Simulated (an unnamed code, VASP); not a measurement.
**Cross-check of CF (F-CC-F chair bilayer, AA) between VASP and the unnamed code**

One calculation is typed for both programs; each brings its own data sets. How far apart do they land? Of the first pair: The structure shown is the start of the unnamed-code relaxation below; VASP solves that cell, so the two are compared at the walk's first step.

Calculated with the unnamed code; plane waves, with VASP 6.6.1 beside it; PBE with D3(BJ).

## (1) Set-up

The cell holds 8 atoms: 4 F and 4 C. Its edges and angles: a = 2.508 Å, b = 2.508 Å, c = 41.867 Å, α = 90.0°, β = 90.0°, γ = 120.0°. Vacuum lies along c. The height across the vacuum is the one that the program set for its solve, not the one typed.

## (2) the unnamed code: relaxation, PBE with D3(BJ)

The unnamed code runs on its default PAW (the set named soft_2) files.

The two programs are compared at the cell with which this relaxation starts, whose forces are those of its first step.

The input, input.yaml:

```yaml
crystal:
  lattice:
    - [2.508, 0.0, 0.0]
    - [-1.254, 2.1719917127, 0.0]
    - [0.0, 0.0, 23.0333333347]
  atoms:
    - { symbol: F, position: [0.6666666667, 0.3333333333, 0.3039073806] }
    - { symbol: C, position: [0.6666666667, 0.3333333333, 0.361649783] }
    - { symbol: C, position: [0.3333333333, 0.6666666667, 0.3836468885] }
    - { symbol: F, position: [0.3333333333, 0.6666666667, 0.4413892909] }
    - { symbol: F, position: [0.6666666667, 0.3333333333, 0.5586107091] }
    - { symbol: C, position: [0.6666666667, 0.3333333333, 0.6163531115] }
    - { symbol: C, position: [0.3333333333, 0.6666666667, 0.638350217] }
    - { symbol: F, position: [0.3333333333, 0.6666666667, 0.6960926194] }
  periodic: [true, true, false]
kpoints:
  mp_grid: { grid: [12, 12, 1] }
hamiltonian:
  xc: pbe
  dispersion: d3bj
scf:
  occupations: { method: fermi_dirac, width: 0.05 }
relax:
  f_tol: 0.01
  max_steps: 90
  cell: {}
```

Run with:

```
> dft run input.yaml --threads 4 --pin off --max-ram 8192MiB --backend cpu --events-out ev --progress --plain --runs-dir out
```

Numbers of over 12 decimals in the logs are rounded to 6 here.

What it wrote:

```text
Warning: crystal.periodic: the lattice vector that does not repeat stood 0.000° off the slab's normal, 23.033 Å along it as the deck builds it. The run solves the slab on a vector along the normal, 41.867 Å long, with every atom where it was (on the deck's vector they left 14.00 Å outside them, and the widest stretch free of ions among them is 2.70 Å). A fractional position that the run reports is one of the run's ce [...]
crystal.periodic: the lattice vector that does not repeat stood 0.000° off the slab's normal, 23.033 Å along it as the deck builds it. The run solves the slab on a vector along the normal, 41.867 Å long, with every atom where it was (on the deck's vector they left 14.00 Å outside them, and the widest stretch free of ions among them is 2.70 Å). A fractional position that the run reports is one of the run's cell, which [...]
Engine: dft, aarch64-unknown-linux-gnu
Pseudopotentials: kind: paw
Pseudopotential: F, paw, valence charge 7, recommended cutoff 420 eV (normal), F.paw
Pseudopotential: C, paw, valence charge 4, recommended cutoff 420 eV (normal), C.paw
Functional definition: PBE
  parameter kappa = 0.804
  parameter beta = 0.066725
  exchange = pbe_x(kappa = kappa, mu = beta*pi^2/3)
  correlation = pbe_c(beta = beta)
Crystal: 8 atoms, lattice volume = 228.063 Å³
Basis set: ecut = 420 eV, 4453 PW (Γ), exchange–correlation on 36×36×576 points (8 copies of the dense FFT grid, shifted against one another)
Bands: 30, of which v1, the nominal top of the filled ones, is band 22 counted from 1 (21 counted from 0)
Symmetry: 12 space group operations
Space group: P-3m1 (ITA 164), of the structure as read, at distance tolerance 6.1e-5 Å
k-points: 19 of 144
Non-local potential: F, projectors of the file, l = 0: 2, l = 1: 2, l = 2: 1
Non-local potential: C, projectors of the file, l = 0: 2, l = 1: 2, l = 2: 1
PAW form: soft (Blöchl's): semilocal exchange-correlation on the pseudo side does not see the compensation charge
PAW one-centre angular grid: F, 110 points (default); XC on 64 Gauss nodes
PAW one-centre angular grid: C, 110 points (default); XC on 64 Gauss nodes
[...]
SCF iter   6: F=-4233.264612 eV  HF=-4233.264612 eV  |F-HF|=4.48e-9  |Δ(HF+E_count)|=   8.00e-8  Δρ=3.60e-6  dr2=1.36e-8  ethr=2.30e-10  ⟨swp⟩=6.1  Hψ=2507  notcnv=0
SCF 9 converged in 6 iterations: F = -4233.264612 eV  dr2 = 1.36e-8
relax step   9: F+E_penalty+E_count = -4233.26461220 eV  Δ(F+E_penalty+E_count) = +2.914e-5 eV  max|allowed force component| = 4.405e-4 eV/Å  Δτ_max = 0.0031 Å  P = +0.003 N/m  Ω = 244.645 Å³  energy of the carried Pulay correction = -3.733e-3 eV  fix = [c, alpha, beta]  reactions: c +0.000 N/m  (6 SCF iters, dr2 threshold 1.01e-7 eV, accepted)
[...]
relax step  10: F+E_penalty+E_count = -4233.26877879 eV  Δ(F+E_penalty+E_count) = -4.167e-3 eV  max|allowed force component| = 9.858e-4 eV/Å  Δτ_max = 0.0000 Å  P = +0.059 N/m  Ω = 244.645 Å³  fix = [c, alpha, beta]  reactions: c +0.000 N/m  stress off target by 5.90e-2 N/m on what of the cell is left free  SCF on the basis re-selected at this cell (its energy is not comparable with the rows above)  (6 SCF iters)
[...]
relax step  11: F+E_penalty+E_count = -4233.26866985 eV  Δ(F+E_penalty+E_count) = +1.089e-4 eV  max|allowed force component| = 2.424e-4 eV/Å  Δτ_max = 0.0009 Å  P = +0.001 N/m  Ω = 244.697 Å³  energy of the carried Pulay correction = -1.123e-4 eV  fix = [c, alpha, beta]  reactions: c +0.000 N/m  (6 SCF iters, dr2 threshold 2.40e-9 eV, accepted)
[...]
relax step  12: F+E_penalty+E_count = -4233.26871145 eV  Δ(F+E_penalty+E_count) = -4.159e-5 eV  max|allowed force component| = 2.621e-4 eV/Å  Δτ_max = 0.0000 Å  P = +0.002 N/m  Ω = 244.697 Å³  fix = [c, alpha, beta]  reactions: c +0.000 N/m  stress off target by 1.58e-3 N/m on what of the cell is left free  SCF on the basis re-selected at this cell (its energy is not comparable with the rows above)  (5 SCF iters)
basis re-selected at this cell: Δ(F+E_penalty+E_count) = -4.159e-5 eV, ΔP = +0.001 N/m vs the last step (what re-selecting the basis moved, of the pressure what is left beyond the Pulay correction that the steps carried, after the strain that the cell walked since its last selection, with what the two solves' SCF thresholds leave and, on support functions, any second-order correction that the steps lacked; it is no m [...]
SCF converged after 5 iterations
Free energy (F): -4233.268711 eV
Harris-Foulkes:  -4233.268711 eV  (|F-HF|=3.00e-11)
Internal energy: -4233.268711 eV  (E = F + TS)
E sigma→0 (E₀):  -4233.268711 eV
Fermi energy:    -6.112257 eV
--- Per-component energies (eV) ---
  E_band       = -764.583279
  E_kinetic    = 1183.138417
  E_local      = -203812.857163  (includes V_loc(G=0)·N_el)
  E_nonlocal   = 399.048365
  E_hartree    = 101199.260680
  E_xc         = -508.205765
  E_vxc        = -643.417155  (∫ρ·V_xc dr)
  E_paw        = -1197.472698  (= ΣΔE_a)
  E_vpaw       = -289.025389  (= ΣTr[D̂ρ^β])
  E_aug_tail   = 0.008285  (compensation charges beyond the density's cutoff)
  E_ewald      = 98504.456218
  E_disp       = -0.645051  (pairwise vdW)
  E_smearing   = -0.000000  (= −TS)
  E_closure    = -0.000000  (closes the sum)
  Σ components = -4233.268711   (vs F -4233.268711, Δ=0.00e0)
--- Forces (eV/Å), atoms counted from 1 ---
  atom   1  F     -0.00000000    -0.00000000     0.00015289
  atom   2  C      0.00000000     0.00000000    -0.00005748
  atom   3  C      0.00000000    -0.00000000     0.00001252
  atom   4  F      0.00000000     0.00000000     0.00026208
  atom   5  F     -0.00000000    -0.00000000    -0.00026208
  atom   6  C      0.00000000     0.00000000    -0.00001252
  atom   7  C      0.00000000    -0.00000000     0.00005748
  atom   8  F      0.00000000     0.00000000    -0.00015289
  max |Σ_I F_I| component: 1.53e-16 eV/Å
--- 2D stress c σ (N/m, compression-positive) ---
        0.001584       0.000000      -0.000000
       -0.000000       0.001584      -0.000000
       -0.000000      -0.000000       0.000000
  P = ½ c Tr σ = 0.0016 N/m
--- Relaxed structure (9 steps of the walk, 9 accepted, 3 SCFs on fresh bases) ---
  F+E_penalty+E_count = -4233.26871145 eV   max|allowed force component| = 2.621e-4 eV/Å   (the final SCF, on the basis selected at the relaxed cell)
  cell:  # Å, volume = 244.6970 Å³
    - [2.597855, 0.0, 0]
    - [-1.298927, 2.249808, 0]
    - [0, 0, 41.866667]
  atoms:
    - { symbol: F, position: [0.666667, 0.333333, 0.165492] }
    - { symbol: C, position: [0.666667, 0.333333, 0.198249] }
    - { symbol: C, position: [0.333333, 0.666667, 0.210005] }
    - { symbol: F, position: [0.333333, 0.666667, 0.242755] }
    - { symbol: F, position: [0.666667, 0.333333, 0.307404] }
    - { symbol: C, position: [0.666667, 0.333333, 0.340154] }
    - { symbol: C, position: [0.333333, 0.666667, 0.351910] }
    - { symbol: F, position: [0.333333, 0.666667, 0.384667] }
```

Wall time 22 s (4 threads of Arm Neoverse V1, shared host); peak memory 0.61 GiB.

## (3) VASP: single point, PBE with D3(BJ), start cell, pair 1

The same cell, functional, mesh and smearing now go to VASP, with its own data sets.

Lines of VASP's logs that name or quote its potential files are left out.

The input, INCAR:

```
SYSTEM = CF
PREC = Accurate
ENCUT = 520
EDIFF = 1E-06
NELM = 120
ISMEAR = -1
SIGMA = 0.05
LREAL = .FALSE.
ALGO = Normal
GGA = PE
IVDW = 12
NBANDS = 30
LORBIT = 11
LWAVE = .FALSE.
LCHARG = .FALSE.
ISIF = 2
LDIPOL = .TRUE.
IDIPOL = 3
DIPOL = 0.5 0.5 0.275
LVHAR = .TRUE.
LASPH = .TRUE.
GGA_COMPAT = .FALSE.
EFERMI = MIDGAP
NELMDL = -8
KPAR = 2
```

The input, POSCAR:

```
CF
1.0
    2.5080000000      0.0000000000      0.0000000000
   -1.2540000000      2.1719920000      0.0000000000
    0.0000000000      0.0000000000     41.8666670000
F C
4 4
Direct
    0.6666664366      0.3333331032      0.1671974509
    0.3333331032      0.6666664366      0.2428343890
    0.6666664366      0.3333331032      0.3073248344
    0.3333331032      0.6666664366      0.3829617724
    0.6666664366      0.3333331032      0.1989649666
    0.3333331032      0.6666664366      0.2110668734
    0.6666664366      0.3333331032      0.3390923500
    0.3333331032      0.6666664366      0.3511942568
```

The input, KPOINTS:

```
Automatic mesh
0
Gamma
12 12 1
0 0 0
```

Potentials, in the order of the species: F and C (PBE family, release 64).

Run with:

```
> mpirun -np 2 vasp_std
```

What it wrote:

```text
[banner, memory and clock lines left out]
running    2 mpi-ranks, on    1 nodes
 distrk:  each k-point on    1 cores,    2 groups
 distr:  one band on    1 cores,    1 groups

 POSCAR found type information on POSCAR F C
 POSCAR found :  2 types and       8 ions
 LDA part: xc-table for (Slater+PW92), standard interpolation
 POSCAR, INCAR and KPOINTS ok, starting setup
 FFT: planning ... GRIDC
 FFT: planning ... GRID_SOFT
 FFT: planning ... GRID
 WAVECAR not read
 entering main loop
       N       E                     dE             d eps       ncg     rms          rms(c)
DAV:   1     0.417229291515E+03    0.41723E+03   -0.20859E+04  1284   0.121E+03
DAV:   2    -0.996128379662E+01   -0.42719E+03   -0.39747E+03  1580   0.315E+02
DAV:   3    -0.514856001137E+02   -0.41524E+02   -0.41392E+02  1518   0.111E+02
DAV:   4    -0.520141277561E+02   -0.52853E+00   -0.52720E+00  1502   0.142E+01
DAV:   5    -0.520233024238E+02   -0.91747E-02   -0.91619E-02  1504   0.179E+00
DAV:   6    -0.520236041621E+02   -0.30174E-03   -0.30155E-03  1490   0.299E-01
DAV:   7    -0.520236170939E+02   -0.12932E-04   -0.12929E-04  1538   0.535E-02
DAV:   8    -0.520236176002E+02   -0.50638E-06   -0.50639E-06  1406   0.960E-03    0.119E+01
DAV:   9    -0.502625403328E+02    0.17611E+01   -0.30193E+00  1320   0.126E+01    0.649E+00
DAV:  10    -0.499112389310E+02    0.35130E+00   -0.74743E-01  1450   0.606E+00    0.217E+00
DAV:  11    -0.499178886234E+02   -0.66497E-02   -0.15094E-01  1518   0.293E+00    0.574E-01
DAV:  12    -0.499161581395E+02    0.17305E-02   -0.19586E-02  1448   0.127E+00    0.239E-01
DAV:  13    -0.499161564815E+02    0.16580E-05   -0.45353E-03  1462   0.458E-01    0.362E-02
DAV:  14    -0.499161791828E+02   -0.22701E-04   -0.12706E-04  1496   0.841E-02    0.165E-02
DAV:  15    -0.499162351278E+02   -0.55945E-04   -0.19135E-05  1428   0.305E-02    0.622E-03
DAV:  16    -0.499162578777E+02   -0.22750E-04   -0.17478E-06  1292   0.113E-02    0.205E-03
DAV:  17    -0.499162841075E+02   -0.26230E-04   -0.73820E-07  1128   0.856E-03    0.153E-03
DAV:  18    -0.499163024033E+02   -0.18296E-04   -0.35269E-07  1064   0.455E-03    0.891E-04
DAV:  19    -0.499163184478E+02   -0.16045E-04   -0.25739E-07  1086   0.238E-03    0.638E-04
DAV:  20    -0.499163263561E+02   -0.79083E-05   -0.29278E-07  1104   0.320E-03    0.394E-04
DAV:  21    -0.499163287384E+02   -0.23823E-05   -0.34807E-08  1016   0.130E-03    0.269E-04
DAV:  22    -0.499163303769E+02   -0.16386E-05   -0.15147E-08  1004   0.106E-03    0.199E-04
DAV:  23    -0.499163317361E+02   -0.13592E-05   -0.18564E-08  1066   0.770E-04    0.156E-04
DAV:  24    -0.499163324984E+02   -0.76232E-06   -0.15507E-08  1050   0.504E-04
   1 F= -.50613510E+02 E0= -.50613510E+02  d E =-.435565E-14
```

OUTCAR, selected parts (step 3):

```text
ion  position               nearest neighbor table
   1  0.667  0.333  0.167-   5 1.33
   2  0.333  0.667  0.243-   6 1.33
   3  0.667  0.333  0.307-   7 1.33
   4  0.333  0.667  0.383-   8 1.33
   5  0.667  0.333  0.199-   1 1.33   6 1.53   6 1.53   6 1.53
   6  0.333  0.667  0.211-   2 1.33   5 1.53   5 1.53   5 1.53
   7  0.667  0.333  0.339-   3 1.33   8 1.53   8 1.53   8 1.53
   8  0.333  0.667  0.351-   4 1.33   7 1.53   7 1.53   7 1.53

  LATTYP: Found a hexagonal cell.
 ALAT       =     2.5080000000
 C/A-ratio  =    16.6932484051

 Subroutine GETGRP returns: Found 12 space group operations
 (whereof  6 operations were pure point group operations)

The static configuration has the point symmetry C_3v.
 The point group associated with its full space group is D_3d.

 Found     19 irreducible k-points:

   k-points           NKPTS =     19   k-points in BZ     NKDIM =     19   number of bands    NBANDS=     30

   dimension x,y,z NGX =    20 NGY =   20 NGZ =  320
   dimension x,y,z NGXF=    40 NGYF=   40 NGZF=  640

   ENCUT  =  520.0 eV  38.22 Ry    6.18 a.u.   4.66  4.66 77.84*2*pi/ulx,y,z

   NELECT =      44.0000    total number of electrons

 k-points in reciprocal lattice and weights: Automatic mesh
   0.00000000  0.00000000  0.00000000       0.007
   0.08333333  0.00000000  0.00000000       0.042
   0.16666667  0.00000000  0.00000000       0.042
   0.25000000  0.00000000  0.00000000       0.042
   0.33333333  0.00000000  0.00000000       0.042
   0.41666667  0.00000000  0.00000000       0.042
   0.50000000  0.00000000  0.00000000       0.021
   0.08333333  0.08333333  0.00000000       0.042
   0.16666667  0.08333333  0.00000000       0.083
[...]
0.33333333  0.25000000  0.00000000       0.083
   0.33333333  0.33333333  0.00000000       0.014

 dipolmoment           0.000000      0.000000      0.000000 electrons x Angstroem

 average (electrostatic) potential at core
       1 -84.6610       2 -84.6632       3 -84.6632       4 -84.6610       5 -60.4527
       6 -60.4519       7 -60.4519       8 -60.4527

 E-fermi :  -2.8253

 k-point     1 :       0.0000    0.0000    0.0000
  band No.  band energies     occupation
    ...
     18      -7.8837      2.00000
     19      -4.3749      2.00000
     20      -4.3749      2.00000
     21      -4.3692      2.00000
     22      -4.3692      2.00000
     23      -1.2813      0.00000
     24      -0.9811      0.00000
     25       2.6936      0.00000
     26       2.7108      0.00000
     27       2.9145      0.00000
    ...

 k-point     2 :       0.0833    0.0000    0.0000
  band No.  band energies     occupation
    ...
     18      -7.9142      2.00000
     19      -4.8891      2.00000
     20      -4.8825      2.00000
     21      -4.5701      2.00000
     22      -4.5628      2.00000
     23      -0.8789      0.00000
     24      -0.5799      0.00000
     25       2.8986      0.00000
     26       2.9186      0.00000
     27       3.1308      0.00000
    ...

 k-point     3 :       0.1667    0.0000    0.0000
  band No.  band energies     occupation
    ...
     18      -8.0079      2.00000
     19      -5.9922      2.00000
     20      -5.9796      2.00000
     21      -4.9964      2.00000
     22      -4.9853      2.00000
     23      -0.1181      0.00000
     24       0.1359      0.00000
     25       3.3826      0.00000
     26       3.4195      0.00000
     27       3.7380      0.00000
    ...

 Edisp (eV)   -0.69718

  Total       7.49968     7.49969    12.17233     0.00000    -0.00000     0.00000
  in kB      52.68651    52.68653    85.51264     0.00000    -0.00000     0.00000
  external pressure =       63.63 kB  Pullay stress =        0.00 kB

  energy-cutoff  :      520.00
  volume of cell :      228.06
      direct lattice vectors                 reciprocal lattice vectors
     2.508000000  0.000000000  0.000000000     0.398724083  0.230203426  0.000000000
    -1.254000000  2.171992000  0.000000000     0.000000000  0.460406852  0.000000000
     0.000000000  0.000000000 41.866667000     0.000000000  0.000000000  0.023885350

 POSITION                                       TOTAL-FORCE (eV/Angst)
 -----------------------------------------------------------------------------------
      1.25400      0.72400      7.00000        -0.000000      0.000000     -2.214248
     -0.00000      1.44799     10.16667        -0.000000     -0.000000      2.197877
      1.25400      0.72400     12.86667         0.000000      0.000000     -2.197877
     -0.00000      1.44799     16.03333         0.000000      0.000000      2.214248
      1.25400      0.72400      8.33000        -0.000000      0.000000      1.582428
     -0.00000      1.44799      8.83667         0.000000     -0.000000     -1.568128
      1.25400      0.72400     14.19667        -0.000000      0.000000      1.568128
     -0.00000      1.44799     14.70333         0.000000      0.000000     -1.582428
 -----------------------------------------------------------------------------------
    total drift:                                0.002479      0.004293      0.000053

  FREE ENERGIE OF THE ION-ELECTRON SYSTEM (eV)
  ---------------------------------------------------
  free  energy   TOTEN  =       -50.6135103213 eV

  energy  without entropy=      -50.6135103213  energy(sigma->0) =      -50.61351032

 vacuum level on the upper side and lower side of the slab         2.879         2.879

 total charge
# of ion       s       p       d       tot
------------------------------------------
    1        1.754   4.407   0.000   6.161
    2        1.754   4.407   0.000   6.162
    3        1.754   4.407   0.000   6.162
    4        1.754   4.407   0.000   6.161
    5        0.840   1.731   0.000   2.571
    6        0.840   1.731   0.000   2.571
    7        0.840   1.731   0.000   2.571
    8        0.840   1.731   0.000   2.571
--------------------------------------------------
tot         10.376  24.553   0.000  34.929

[... 3 further parts left out ...]
```

[end of part 1 of 2]

[Lines on the potential files, build, host, timing and source positions are cut from VASP's logs without a mark.]

[Logs are printed without paths, hosts, clocks, repeated set-up lines and the standing remarks that a program may print on its own settings, such as how far it seeks lower states.]

[Hosts, paths, dates, database ids (printed as entryN), source tags and the programs' standing remarks are cut or masked in the printed files.]

[VASP runs that did not converge can be left out without a line of their own.]
